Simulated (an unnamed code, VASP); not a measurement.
**Mo (dimer Mo chain): VASP beside the unnamed code**

One calculation is typed for both programs; each brings its own data sets. How far apart do they land? Of the first pair: The structure shown is the start of the unnamed-code relaxation below; VASP solves that cell, so the two are compared at the walk's first step.

Method: plane waves, with VASP 6.6.1 beside it; PBE and RPBE, in the unnamed code.

**1. The structure**

The cell holds 2 atoms: 2 Mo. Its edges and angles: a = 7.500 Å, b = 7.500 Å, c = 5.852 Å, α = 90.0°, β = 90.0°, γ = 90.0°. Vacuum lies along a and b. The structure's axis is c.

**2. The unnamed code: relaxation, PBE**

The unnamed code runs on its default PAW (the set named soft_2) files.

The two programs are compared at the cell with which this relaxation starts, whose forces are those of its first step.

Input file input.yaml:

```yaml
crystal:
  lattice:
    - [7.5, 0.0, 0.0]
    - [0.0, 7.5, 0.0]
    - [0.0, 0.0, 5.852]
  atoms:
    - { symbol: Mo, position: [0.5, 0.5, 0.0] }
    - { symbol: Mo, position: [0.5, 0.5, 0.45] }
kpoints:
  mp_grid: { grid: [1, 1, 14] }
scf:
  occupations: { method: fermi_dirac, width: 0.05 }
hamiltonian:
  xc: pbe
relax:
  cell: { fix: [a, b, alpha, beta, gamma] }
  max_steps: 60
```

The run is started by

```console
$ dft run input.yaml --threads 4 --pin off --max-ram 8192MiB --backend cpu --events-out ev --progress --plain --runs-dir out
```

Numbers of over 12 decimals in the logs are rounded to 6 here.

What it wrote:

```text
Engine: dft, aarch64-unknown-linux-gnu
Pseudopotentials: kind: paw
Pseudopotential: Mo, paw, valence charge 14, recommended cutoff 420 eV (normal), Mo.paw
Functional definition: PBE
  parameter kappa = 0.804
  parameter beta = 0.066725
  exchange = pbe_x(kappa = kappa, mu = beta*pi^2/3)
  correlation = pbe_c(beta = beta)
Crystal: 2 atoms, lattice volume = 329.175 Å³
Basis set: ecut = 420 eV, 6427 PW (Γ), exchange–correlation on 108×108×80 points (8 copies of the dense FFT grid, shifted against one another)
Bands: 18, of which v1, the nominal top of the filled ones, is band 14 counted from 1 (13 counted from 0)
Symmetry: 16 space group operations
Space group: P4/mmm (ITA 123), of the structure as read, at distance tolerance 6.9e-5 Å
k-points: 8 of 14
Non-local potential: Mo, projectors of the file, l = 0: 3, l = 1: 2, l = 2: 2, l = 3: 1
PAW form: soft (Blöchl's): semilocal exchange-correlation on the pseudo side does not see the compensation charge
PAW one-centre angular grid: Mo, 590 points (default); XC on 64 Gauss nodes
Initial density: superposition of atomic densities (neutral atoms: chi_scale 0, normalization atom), corrected by the library's trained network
Initial wavefunctions: pseudopotential atomic-orbital guess
Functional: x = pbe(κ = 0.804, μ = 0.219515), c = pbe(β = 0.066725)
SCF iter   1: F=—  HF=-9899.675525 eV  |F-HF|=—  |Δ(HF+E_count)|=         —  Δρ=6.52e-3  dr2=1.56e-1  ethr=1.77e-3  ⟨swp⟩=5.8  Hψ=1383  notcnv=0
automatic band count: the SCF goes on with 22 bands, as 18 were too few: the levels above may hold too much charge
preconditioner: auto → LDOS  [insulator: Δε(μ)=0.209 eV  Ē_g=2.214 eV  σ=0.050 eV  W_gap=0.76  n_scr=30 (ndim 8)  ℏωp=7.1 eV  f_vac=0.617  D(μ)=3.78/eV (n_scr^D=18)  ε∞_Penn≈11.3  β→1.0]
SCF iter   2: F=—  HF=-9899.641707 eV  |F-HF|=—  |Δ(HF+E_count)|=   3.38e-2  Δρ=3.25e-3  dr2=4.55e-2  ethr=5.58e-4  ⟨swp⟩=3.5  Hψ=421  notcnv=0  defer=3
SCF iter   3: F=—  HF=-9899.632899 eV  |F-HF|=—  |Δ(HF+E_count)|=   8.81e-3  Δρ=6.42e-4  dr2=3.20e-3  ethr=1.63e-4  ⟨swp⟩=2.0  Hψ=282  notcnv=0  defer=3
SCF iter   4: F=—  HF=-9899.632780 eV  |F-HF|=—  |Δ(HF+E_count)|=   1.19e-4  Δρ=2.99e-4  dr2=6.55e-4  ethr=1.14e-5  ⟨swp⟩=2.2  Hψ=246  notcnv=0  defer=3
SCF iter   5: F=—  HF=-9899.632702 eV  |F-HF|=—  |Δ(HF+E_count)|=   7.84e-5  Δρ=8.04e-5  dr2=2.90e-5  ethr=2.34e-6  ⟨swp⟩=2.0  Hψ=204  notcnv=0  defer=3
SCF iter   6: F=—  HF=-9899.632504 eV  |F-HF|=—  |Δ(HF+E_count)|=   1.97e-4  Δρ=1.98e-5  dr2=1.37e-6  ethr=1.04e-7  ⟨swp⟩=2.0  Hψ=226  notcnv=0  defer=3
SCF iter   7: F=-9899.632506 eV  HF=-9899.632506 eV  |F-HF|=9.82e-9  |Δ(HF+E_count)|=   1.80e-6  Δρ=3.13e-6  dr2=7.35e-8  ethr=3.57e-10  ⟨swp⟩=4.0  Hψ=673  notcnv=0
SCF 1 converged in 7 iterations: F = -9899.632506 eV  dr2 = 7.35e-8
  greatest PAW one-centre occupation: 0.998 electrons in one spin orbital (limit 2), on the Mo atom at site 1 (counted from 0), in its partial waves of l = 0
relax step   1: F+E_penalty+E_count = -9899.63250616 eV  Δ(F+E_penalty+E_count) = +0.000e0 eV  max|allowed force component| = 5.613e0 eV/Å  Δτ_max = 0.0000 Å  P = -3.616 GPa  Ω = 329.175 Å³  fix = [a, b, alpha, beta, gamma]  reactions: a -0.273, b -0.273 GPa  (7 SCF iters, dr2 threshold 1.00e-7 eV, accepted)
[...]
relax step   7: F+E_penalty+E_count = -9904.50997224 eV  Δ(F+E_penalty+E_count) = -3.769e-2 eV  max|allowed force component| = 7.516e-3 eV/Å  Δτ_max = 0.0104 Å  P = -0.234 GPa  Ω = 279.716 Å³  energy of the carried Pulay correction = +9.971e-4 eV  fix = [a, b, alpha, beta, gamma]  reactions: a -0.301, b -0.301 GPa  (9 SCF iters, accepted)
[...]
relax step   8: F+E_penalty+E_count = -9904.51023647 eV  Δ(F+E_penalty+E_count) = -2.642e-4 eV  max|allowed force component| = 2.397e-2 eV/Å  Δτ_max = 0.0028 Å  P = -0.189 GPa  Ω = 278.900 Å³  energy of the carried Pulay correction = +1.015e-3 eV  fix = [a, b, alpha, beta, gamma]  reactions: a -0.301, b -0.301 GPa  (5 SCF iters, dr2 threshold 2.57e-8 eV, accepted)
[...]
relax step   9: F+E_penalty+E_count = -9904.51024255 eV  Δ(F+E_penalty+E_count) = -6.072e-6 eV  max|allowed force component| = 1.517e-4 eV/Å  Δτ_max = 0.0000 Å  P = -0.201 GPa  Ω = 278.971 Å³  energy of the carried Pulay correction = +1.013e-3 eV  fix = [a, b, alpha, beta, gamma]  reactions: a -0.301, b -0.301 GPa  (3 SCF iters, dr2 threshold 3.59e-8 eV, accepted)
[...]
relax step  10: F+E_penalty+E_count = -9904.50902320 eV  Δ(F+E_penalty+E_count) = +1.219e-3 eV  max|allowed force component| = 2.506e-3 eV/Å  Δτ_max = 0.0000 Å  P = -0.199 GPa  Ω = 278.971 Å³  fix = [a, b, alpha, beta, gamma]  reactions: a -0.300, b -0.300 GPa  stress off target by 1.74e-3 GPa on what of the cell is left free  SCF on the basis re-selected at this cell (its energy is not comparable with the rows above)  (6 SCF iters)
basis re-selected at this cell: Δ(F+E_penalty+E_count) = +1.219e-3 eV, ΔP = +0.001 GPa vs the last step (what re-selecting the basis moved, of the pressure what is left beyond the Pulay correction that the steps carried, after the strain that the cell walked since its last selection, with what the two solves' SCF thresholds leave and, on support functions, any second-order correction that the steps lacked; it is no measure of the basis error at this ecutwfc). The dense FFT grid was sized anew with the basis: this SCF ran on 54×54×36 points, the steps before it on 54×54×40, so part of this shift can come from that change (see relax.cell in the input reference). [rest of the remark cut]
SCF converged after 6 iterations
Free energy (F): -9904.509023 eV
Harris-Foulkes:  -9904.509023 eV  (|F-HF|=1.82e-12)
Internal energy: -9904.509005 eV  (E = F + TS)
E sigma→0 (E₀):  -9904.509014 eV
Entropy (-TS):   -0.000018 eV (-0.009 meV/atom)
Fermi energy:    -0.816340 eV
--- Per-component energies (eV) ---
  E_band       = -723.882074
  E_kinetic    = 884.815159
  E_local      = -6301.587092  (includes V_loc(G=0)·N_el)
  E_nonlocal   = 298.840338
  E_hartree    = 2568.311805
  E_xc         = -359.364791
  E_vxc        = -447.419702  (∫ρ·V_xc dr)
  E_paw        = -6407.798370  (= ΣΔE_a)
  E_vpaw       = -295.154674  (= ΣTr[D̂ρ^β])
  E_aug_tail   = 0.000090  (compensation charges beyond the density's cutoff)
  E_ewald      = -587.726143
  E_smearing   = -0.000018  (= −TS)
  E_closure    = 0.000000  (closes the sum)
  Σ components = -9904.509023   (vs F -9904.509023, Δ=0.00e0)
--- Forces (eV/Å), atoms counted from 1 ---
  atom   1  Mo     0.00000000     0.00000000    -0.00250621
  atom   2  Mo     0.00000000     0.00000000     0.00250621
  max |Σ_I F_I| component: 0.00e0 eV/Å
--- Stress (GPa, compression-positive) ---
       -0.299872       0.000000       0.000000
        0.000000      -0.299872       0.000000
        0.000000       0.000000       0.001737
  P = ⅓ Tr σ = -0.1993 GPa (-1.993 kbar)
--- Relaxed structure (9 steps of the walk, 8 accepted, 1 SCFs on fresh bases) ---
  F+E_penalty+E_count = -9904.50902320 eV   max|allowed force component| = 2.506e-3 eV/Å   (the final SCF, on the basis selected at the relaxed cell)
  cell:  # Å, volume = 278.9706 Å³
    - [7.5, 0.0, 0.0]
    - [0.0, 7.5, 0.0]
    - [0.0, 0.0, 4.959478]
  atoms:
    - { symbol: Mo, position: [0.5, 0.5, 0.033824] }
    - { symbol: Mo, position: [0.5, 0.5, 0.416176] }
```

Wall time 7.5 s (4 threads of Arm Neoverse V2, shared host).

**3. VASP: single point, PBE, start cell, pair 1**

The same cell, functional, mesh and smearing now go to VASP, with its own data sets.

Lines of VASP's logs that name or quote its potential files are left out.

Input file INCAR:

```
SYSTEM = Mo
PREC = Accurate
ENCUT = 400
EDIFF = 1E-06
NELM = 120
ISMEAR = -1
SIGMA = 0.05
LREAL = .FALSE.
ALGO = Normal
GGA = PE
NBANDS = 20
LASPH = .TRUE.
LORBIT = 11
LWAVE = .FALSE.
LCHARG = .FALSE.
ISIF = 2
GGA_COMPAT = .FALSE.
EFERMI = MIDGAP
KPAR = 2
```

Input file POSCAR:

```
Mo
1.0
    7.5000000000      0.0000000000      0.0000000000
    0.0000000000      7.5000000000      0.0000000000
    0.0000000000      0.0000000000      5.8520000000
Mo
2
Direct
    0.5000000000      0.5000000000      0.0000000000
    0.5000000000      0.5000000000      0.4500000000
```

Input file KPOINTS:

```
Automatic mesh
0
Gamma
1 1 14
0 0 0
```

Potentials, in the order of the species: Mo_sv (PBE family, release 64).

The run is started by

```console
$ mpirun -np 2 vasp_std
```

What it wrote:

```text
[banner, memory and clock lines left out]
running    2 mpi-ranks, on    1 nodes
 distrk:  each k-point on    1 cores,    2 groups
 distr:  one band on    1 cores,    1 groups

 POSCAR found type information on POSCAR Mo
 POSCAR found :  1 types and       2 ions
 LDA part: xc-table for (Slater+PW92), standard interpolation
 POSCAR, INCAR and KPOINTS ok, starting setup
 FFT: planning ... GRIDC
 FFT: planning ... GRID_SOFT
 FFT: planning ... GRID
 WAVECAR not read
 entering main loop
       N       E                     dE             d eps       ncg     rms          rms(c)
DAV:   1     0.143449016671E+03    0.14345E+03   -0.13977E+04   480   0.840E+02
DAV:   2    -0.695490249456E+00   -0.14414E+03   -0.14095E+03   456   0.218E+02
DAV:   3    -0.983724749984E+01   -0.91418E+01   -0.82190E+01   432   0.410E+01
DAV:   4    -0.102702557412E+02   -0.43301E+00   -0.37173E+00   432   0.627E+00
DAV:   5    -0.102885608436E+02   -0.18305E-01   -0.17783E-01   388   0.113E+00    0.496E+00
DAV:   6    -0.955514807341E+01    0.73341E+00   -0.24535E+00   364   0.943E+00    0.163E+00
DAV:   7    -0.951208621312E+01    0.43062E-01   -0.19912E-01   396   0.240E+00    0.723E-01
DAV:   8    -0.950518565866E+01    0.69006E-02   -0.39560E-02   364   0.137E+00    0.262E-01
DAV:   9    -0.950499436990E+01    0.19129E-03   -0.59711E-03   340   0.481E-01    0.105E-01
DAV:  10    -0.950533060396E+01   -0.33623E-03   -0.42155E-04   344   0.125E-01    0.349E-02
DAV:  11    -0.950542502988E+01   -0.94426E-04   -0.10333E-04   356   0.562E-02    0.145E-02
DAV:  12    -0.950547307911E+01   -0.48049E-04   -0.36088E-05   300   0.214E-02    0.937E-03
DAV:  13    -0.950548764615E+01   -0.14567E-04   -0.21212E-05   340   0.258E-02    0.343E-03
DAV:  14    -0.950548956006E+01   -0.19139E-05   -0.31127E-06   276   0.887E-03    0.120E-03
DAV:  15    -0.950548950086E+01    0.59205E-07   -0.20464E-07   176   0.293E-03
   1 F= -.95054895E+01 E0= -.94835107E+01  d E =-.439576E-01
```

OUTCAR, selected parts (step 3):

```text
ion  position               nearest neighbor table
   1  0.500  0.500  0.000-   2 2.63   2 3.22
   2  0.500  0.500  0.450-   1 2.63   1 3.22

  LATTYP: Found a simple tetragonal cell.
 ALAT       =     7.5000000000
 C/A-ratio  =     0.7802666667

 Subroutine GETGRP returns: Found 16 space group operations
 (whereof  8 operations were pure point group operations)

The static configuration has the point symmetry C_4v.
 The point group associated with its full space group is D_4h.

 Found      8 irreducible k-points:

   k-points           NKPTS =      8   k-points in BZ     NKDIM =      8   number of bands    NBANDS=     20

   dimension x,y,z NGX =    50 NGY =   50 NGZ =   40
   dimension x,y,z NGXF=   100 NGYF=  100 NGZF=   80

   ENCUT  =  400.0 eV  29.40 Ry    5.42 a.u.  12.23 12.23  9.54*2*pi/ulx,y,z

   NELECT =      28.0000    total number of electrons

 k-points in reciprocal lattice and weights: Automatic mesh
   0.00000000  0.00000000  0.00000000       0.071
   0.00000000  0.00000000  0.07142857       0.143
   0.00000000  0.00000000  0.14285714       0.143
   0.00000000  0.00000000  0.21428571       0.143
   0.00000000  0.00000000  0.28571429       0.143
   0.00000000  0.00000000  0.35714286       0.143
   0.00000000  0.00000000  0.42857143       0.143
   0.00000000  0.00000000  0.50000000       0.071

 average (electrostatic) potential at core
       1 -84.3494       2 -84.3494

 E-fermi :  -2.7451

 k-point     1 :       0.0000    0.0000    0.0000
  band No.  band energies     occupation
    ...
     10      -4.0167      2.00000
     11      -4.0167      2.00000
     12      -3.3959      2.00000
     13      -3.0265      1.99284
     14      -2.9996      1.98777
     15      -2.3078      0.00032
     16      -2.3022      0.00028
     17      -1.6575      0.00000
     18      -1.0737      0.00000
     19      -1.0737      0.00000
    ...

 k-point     2 :       0.0000    0.0000    0.0714
  band No.  band energies     occupation
    ...
     10      -3.9975      2.00000
     11      -3.9975      2.00000
     12      -3.3826      1.99999
     13      -3.0199      1.99183
     14      -2.9933      1.98614
     15      -2.3158      0.00037
     16      -2.3099      0.00033
     17      -1.6827      0.00000
     18      -1.1797      0.00000
     19      -1.1797      0.00000
    ...

 k-point     3 :       0.0000    0.0000    0.1429
  band No.  band energies     occupation
    ...
     10      -3.9406      2.00000
     11      -3.9406      2.00000
     12      -3.3434      1.99999
     13      -3.0006      1.98800
     14      -2.9749      1.98003
     15      -2.3391      0.00059
     16      -2.3323      0.00052
     17      -1.7549      0.00000
     18      -1.4139      0.00000
     19      -1.4139      0.00000
    ...

  Total       -0.7548106     -0.7548106    -21.3311011      0.0000000      0.0000000      0.0000000
  in kB       -3.6738524     -3.6738524   -103.8238220      0.0000000      0.0000000      0.0000000
  external PRESSURE =     -37.0571756 kB  Pullay stress =       0.0000000 kB

  energy-cutoff  :      400.00
  volume of cell :      329.18
      direct lattice vectors                 reciprocal lattice vectors
     7.500000000  0.000000000  0.000000000     0.133333333  0.000000000  0.000000000
     0.000000000  7.500000000  0.000000000     0.000000000  0.133333333  0.000000000
     0.000000000  0.000000000  5.852000000     0.000000000  0.000000000  0.170881750

 POSITION                                       TOTAL-FORCE (eV/Angst)
 -----------------------------------------------------------------------------------
      3.75000      3.75000      0.00000         0.000000     -0.000000      5.605986
      3.75000      3.75000      2.63340        -0.000000      0.000000     -5.605986
 -----------------------------------------------------------------------------------
    total drift:                                0.000000     -0.000000     -0.000000

  FREE ENERGIE OF THE ION-ELECTRON SYSTEM (eV)
  ---------------------------------------------------
  free  energy   TOTEN  =        -9.5054895009 eV

  energy  without entropy=       -9.4615318828  energy(sigma->0) =       -9.48351069

 total charge
# of ion       s       p       d       tot
------------------------------------------
    1        2.291   5.971   3.849  12.112
    2        2.291   5.971   3.849  12.112
--------------------------------------------------
tot          4.582  11.943   7.698  24.224

[... 3 further parts left out ...]
```

**4. Comparison**

Known differences besides the potentials themselves: the cutoff is 420 eV in the unnamed code and 400 eV in VASP. Total energies have different zeros and are not compared.

Forces (eV/Å; atoms numbered as in POSCAR):

```
atom       unnamed x, y, z          VASP x, y, z
 Mo1   0.000, 0.000, 5.613   0.000, 0.000, 5.606
 Mo2  0.000, 0.000, -5.613  0.000, 0.000, -5.606
```

The forces differ by 4.0 meV/Å r.m.s., which is 0.1 % of the r.m.s. force of 3.237 eV/Å (both taken over all components).

**5. The unnamed code: relaxation, PBE**

This run makes the geometry at which the two programs are then compared. The cell compared in this pair holds 278.97 Å³, against 329.17 Å³ for the pair before.

The structure compared here is the end of the unnamed-code relaxation.

This is the run of step 2 again, met here at its other cell.

**6. VASP: single point, PBE, cell relaxed in part, pair 2**

The same cell, functional, mesh and smearing now go to VASP, with its own data sets.

Changes to INCAR since step 3:

```diff
@@ -2,3 +2,3 @@
 PREC = Accurate
-ENCUT = 400
+ENCUT = 500
 EDIFF = 1E-06
```

Input file POSCAR:

```
Mo
1.0
    7.5000000000      0.0000000000      0.0000000000
    0.0000000000      7.5000000000      0.0000000000
    0.0000000000      0.0000000000      4.9594778844
Mo
2
Direct
    0.5000000000      0.5000000000      0.0338239184
    0.5000000000      0.5000000000      0.4161760816
```

KPOINTS is that of step 3.

The run is started by

```console
$ mpirun -np 2 vasp_std
```

What it wrote:

```text
[... set-up lines as in an earlier step ...]
 entering main loop
       N       E                     dE             d eps       ncg     rms          rms(c)
DAV:   1     0.169980903024E+03    0.16998E+03   -0.15671E+04   456   0.102E+03
DAV:   2    -0.538948587816E+01   -0.17537E+03   -0.16927E+03   460   0.257E+02
DAV:   3    -0.149174218856E+02   -0.95279E+01   -0.91955E+01   384   0.480E+01
DAV:   4    -0.151691217760E+02   -0.25170E+00   -0.24902E+00   404   0.634E+00
[...]
DAV:  13    -0.141490869982E+02   -0.31118E-04   -0.13105E-05   292   0.156E-02    0.443E-03
DAV:  14    -0.141490911481E+02   -0.41499E-05   -0.54076E-06   292   0.102E-02    0.112E-03
DAV:  15    -0.141490910389E+02    0.10921E-06   -0.37428E-07   256   0.505E-03
   1 F= -.14149091E+02 E0= -.14149077E+02  d E =-.280232E-04
```

Hardware: 2 MPI ranks of Intel Xeon Platinum 8488C (Sapphire Rapids), shared host.

OUTCAR, selected parts (step 6):

```text
  Total       -0.5403424     -0.5403424      2.1748174      0.0000000      0.0000000      0.0000000
  in kB       -3.1032812     -3.1032812     12.4903583      0.0000000      0.0000000      0.0000000
  external PRESSURE =       2.0945986 kB  Pullay stress =       0.0000000 kB

 POSITION                                       TOTAL-FORCE (eV/Angst)
 -----------------------------------------------------------------------------------
      3.75000      3.75000      0.16775         0.000000      0.000000     -1.133144
      3.75000      3.75000      2.06402         0.000000     -0.000000      1.133144
 -----------------------------------------------------------------------------------
    total drift:                                0.000000      0.000000     -0.000051

  FREE ENERGIE OF THE ION-ELECTRON SYSTEM (eV)
  ---------------------------------------------------
  free  energy   TOTEN  =       -14.1490910389 eV

  energy  without entropy=      -14.1490630157  energy(sigma->0) =      -14.14907703

[... 1 part as in an earlier step ...]

[... 2 further parts left out ...]
[key lines of the parts left out:]
E-fermi :  -1.7625
```

**7. Comparison**

What differs besides the data sets and the points named for the pairs above, as far as they apply: the cutoff is 420 eV in the unnamed code and 500 eV in VASP; the unnamed code's pressure holds a Pulay correction, VASP's none. Total energies have different zeros and are not compared.

Compared:

```
              quantity  unnamed  VASP  difference
        pressure (GPa)   -0.20   0.21       -0.41
gap on the k mesh (eV)   0.992  0.944      +0.048
```

Forces (eV/Å; atoms numbered as in POSCAR):

```
atom       unnamed x, y, z          VASP x, y, z
 Mo1  0.000, 0.000, -0.003  0.000, 0.000, -1.133
 Mo2   0.000, 0.000, 0.003   0.000, 0.000, 1.133
```

The forces differ by 653 meV/Å r.m.s., where the r.m.s. force is 0.001 eV/Å in the unnamed code and 0.654 eV/Å in VASP: the atoms lie near their places of rest in the unnamed code, so a percentage would say little (all taken over all components). A gap on the mesh is an upper bound, since the band edges may lie between its points.

(Part 1 of 2 ends here.)

[Lines on the potential files, build, host, timing and source positions are cut from VASP's logs without a mark.]

[Logs are printed without paths, hosts, clocks, repeated set-up lines and the standing remarks that a program may print on its own settings, such as how far it seeks lower states.]

[Hosts, paths, dates, database ids (printed as entryN), source tags and the programs' standing remarks are cut or masked in the printed files.]

[VASP runs that did not converge can be left out without a line of their own.]
